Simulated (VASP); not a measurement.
OSZICAR of a VASP run on Ho (hcp):

File OSZICAR:
```
       N       E                     dE             d eps       ncg     rms          rms(c)
DAV:   1     0.119055854867E+02    0.11906E+02   -0.82624E+03  2120   0.134E+03
DAV:   2    -0.943298473999E+02   -0.10624E+03   -0.10468E+03  2706   0.586E+02
DAV:   3    -0.100302569747E+03   -0.59727E+01   -0.57304E+01  3236   0.109E+02
DAV:   4    -0.100570680144E+03   -0.26811E+00   -0.25011E+00  3392   0.135E+01
DAV:   5    -0.100578014988E+03   -0.73348E-02   -0.72810E-02  3256   0.238E+00    0.306E+01
DAV:   6    -0.982528379480E+02    0.23252E+01   -0.97272E-01  3076   0.162E+01    0.156E+01
DAV:   7    -0.969666301548E+02    0.12862E+01   -0.46465E-01  3552   0.847E+00    0.466E-01
DAV:   8    -0.979668183392E+02   -0.10002E+01   -0.49546E-01  3233   0.713E+00    0.289E+00
DAV:   9    -0.979667257749E+02    0.92564E-04   -0.89603E-02  2814   0.417E+00    0.148E+00
DAV:  10    -0.979768164768E+02   -0.10091E-01   -0.62807E-03  2907   0.114E+00    0.120E+00
DAV:  11    -0.979776345477E+02   -0.81807E-03   -0.58381E-02  2196   0.400E+00    0.961E-01
DAV:  12    -0.979944687332E+02   -0.16834E-01   -0.50958E-02  2146   0.341E+00    0.320E-01
DAV:  13    -0.979938846453E+02    0.58409E-03   -0.12728E-03  2845   0.407E-01    0.301E-01
DAV:  14    -0.979966324539E+02   -0.27478E-02   -0.51702E-03  2236   0.976E-01    0.341E-01
DAV:  15    -0.979972670936E+02   -0.63464E-03   -0.22844E-02  2442   0.201E+00    0.370E-01
DAV:  16    -0.979941716076E+02    0.30955E-02   -0.12401E-02  2306   0.154E+00    0.488E-02
DAV:  17    -0.979938799538E+02    0.29165E-03   -0.21398E-03  2134   0.595E-01    0.617E-02
DAV:  18    -0.979938213012E+02    0.58653E-04   -0.35161E-04  2199   0.231E-01    0.363E-02
DAV:  19    -0.979938382237E+02   -0.16922E-04   -0.35325E-05  2945   0.972E-02    0.161E-02
DAV:  20    -0.979939241468E+02   -0.85923E-04   -0.68225E-05  2603   0.130E-01    0.103E-02
DAV:  21    -0.979939061259E+02    0.18021E-04   -0.41158E-05  2271   0.104E-01    0.911E-03
DAV:  22    -0.979938923852E+02    0.13741E-04   -0.29283E-05  2231   0.770E-02    0.268E-03
DAV:  23    -0.979938925824E+02   -0.19722E-06   -0.51765E-06  2276   0.328E-02    0.381E-03
DAV:  24    -0.979938918641E+02    0.71836E-06   -0.33053E-06  2291   0.246E-02    0.112E-03
DAV:  25    -0.979938917998E+02    0.64290E-07   -0.22170E-07  2523   0.736E-03
   1 F= -.97993892E+02 E0= -.97992806E+02  d E =-.979939E+02
       N       E                     dE             d eps       ncg     rms          rms(c)
DAV:   1    -0.979957738275E+02   -0.18820E-02   -0.81552E-02  2871   0.264E+00    0.182E-01
DAV:   2    -0.979949194033E+02    0.85442E-03   -0.27995E-03  3125   0.645E-01    0.134E-01
DAV:   3    -0.979948563847E+02    0.63019E-04   -0.41037E-04  3165   0.280E-01    0.653E-02
DAV:   4    -0.979948631880E+02   -0.68033E-05   -0.24764E-04  3086   0.201E-01    0.275E-02
DAV:   5    -0.979948454241E+02    0.17764E-04   -0.19562E-04  2204   0.196E-01    0.229E-02
DAV:   6    -0.979948361984E+02    0.92257E-05   -0.18372E-05  2230   0.479E-02    0.101E-02
DAV:   7    -0.979948423381E+02   -0.61397E-05   -0.35421E-06  3242   0.203E-02    0.374E-03
DAV:   8    -0.979948431869E+02   -0.84884E-06   -0.39964E-06  2821   0.257E-02    0.599E-03
DAV:   9    -0.979948514795E+02   -0.82926E-05   -0.57342E-06  2210   0.343E-02    0.143E-03
DAV:  10    -0.979948501962E+02    0.12833E-05   -0.64789E-07  2186   0.105E-02    0.104E-03
DAV:  11    -0.979948486673E+02    0.15289E-05   -0.10877E-07  1428   0.535E-03    0.759E-04
DAV:  12    -0.979948486101E+02    0.57229E-07   -0.12554E-08  1223   0.366E-03
   2 F= -.97994849E+02 E0= -.97993827E+02  d E =-.956810E-03
       N       E                     dE             d eps       ncg     rms          rms(c)
DAV:   1    -0.979953723444E+02   -0.52368E-03   -0.19811E-02  2876   0.130E+00    0.899E-02
DAV:   2    -0.979951758767E+02    0.19647E-03   -0.67999E-04  3120   0.319E-01    0.688E-02
DAV:   3    -0.979951704171E+02    0.54597E-05   -0.96920E-05  3142   0.136E-01    0.349E-02
DAV:   4    -0.979951824523E+02   -0.12035E-04   -0.61827E-05  3097   0.982E-02    0.147E-02
DAV:   5    -0.979951727302E+02    0.97222E-05   -0.32885E-05  2268   0.780E-02    0.122E-02
DAV:   6    -0.979951692868E+02    0.34433E-05   -0.49057E-06  2272   0.252E-02    0.459E-03
DAV:   7    -0.979951721365E+02   -0.28496E-05   -0.13504E-06  2926   0.126E-02    0.212E-03
DAV:   8    -0.979951722350E+02   -0.98553E-07   -0.11277E-06  2633   0.140E-02    0.284E-03
DAV:   9    -0.979951767220E+02   -0.44869E-05   -0.12966E-06  2121   0.162E-02    0.337E-04
DAV:  10    -0.979951763880E+02    0.33399E-06   -0.11035E-07  1681   0.435E-03    0.318E-04
DAV:  11    -0.979951758522E+02    0.53582E-06   -0.37816E-08  1178   0.436E-03    0.270E-04
DAV:  12    -0.979951757842E+02    0.67938E-07   -0.11252E-08  1138   0.304E-03
   3 F= -.97995176E+02 E0= -.97994204E+02  d E =-.128398E-02
       N       E                     dE             d eps       ncg     rms          rms(c)
DAV:   1    -0.979964513522E+02   -0.12755E-02   -0.79165E-02  2863   0.260E+00    0.180E-01
DAV:   2    -0.979956155243E+02    0.83583E-03   -0.27873E-03  3131   0.654E-01    0.142E-01
DAV:   3    -0.979955667773E+02    0.48747E-04   -0.38766E-04  3142   0.270E-01    0.745E-02
DAV:   4    -0.979955698611E+02   -0.30838E-05   -0.24186E-04  3111   0.197E-01    0.289E-02
DAV:   5    -0.979955503908E+02    0.19470E-04   -0.12917E-04  2238   0.157E-01    0.255E-02
DAV:   6    -0.979955435640E+02    0.68268E-05   -0.16716E-05  2305   0.452E-02    0.944E-03
DAV:   7    -0.979955488580E+02   -0.52941E-05   -0.41760E-06  3044   0.208E-02    0.450E-03
DAV:   8    -0.979955498726E+02   -0.10146E-05   -0.33411E-06  2799   0.236E-02    0.664E-03
DAV:   9    -0.979955600511E+02   -0.10178E-04   -0.59827E-06  2061   0.345E-02    0.127E-03
DAV:  10    -0.979955578699E+02    0.21812E-05   -0.12492E-06  2071   0.146E-02    0.495E-04
DAV:  11    -0.979955568081E+02    0.10618E-05   -0.40802E-08  1268   0.303E-03    0.743E-04
DAV:  12    -0.979955569151E+02   -0.10702E-06   -0.54041E-09  1143   0.247E-03    0.618E-04
DAV:  13    -0.979955573894E+02   -0.47434E-06   -0.48517E-08  1113   0.299E-03    0.195E-04
DAV:  14    -0.979955576685E+02   -0.27906E-06   -0.92366E-09  1063   0.271E-03    0.204E-04
DAV:  15    -0.979955573859E+02    0.28263E-06   -0.71521E-09  1063   0.164E-03    0.127E-04
DAV:  16    -0.979955573945E+02   -0.86743E-08   -0.31318E-09  1063   0.164E-03
   4 F= -.97995557E+02 E0= -.97994735E+02  d E =-.166559E-02
```

### Question
Which electronic solver shows in the log?

### Answer
It is blocked Davidson (ALGO = Normal, or the opening steps of other solvers). The INCAR had ALGO = Normal.

### Question
Can the final energy be trusted as converged?

### Answer
Self-consistency was reached. It stopped with EDIFF = 1E-7, NELM = 100, NSW = 30 and EDIFFG = -0.01 after 4 ionic steps (SCAN meta-GGA, plane waves, VASP's PBE PAW potentials (set 64)). The 4f electrons are frozen in the core of the lanthanide potential, so the 4f levels and their magnetism are missing from this metal.

The compound is Ho in the hcp structure. This cell is one point of a volume scan, at 0.97 of the reference volume. Symmetry was kept, so distortions that lower it aren't found.
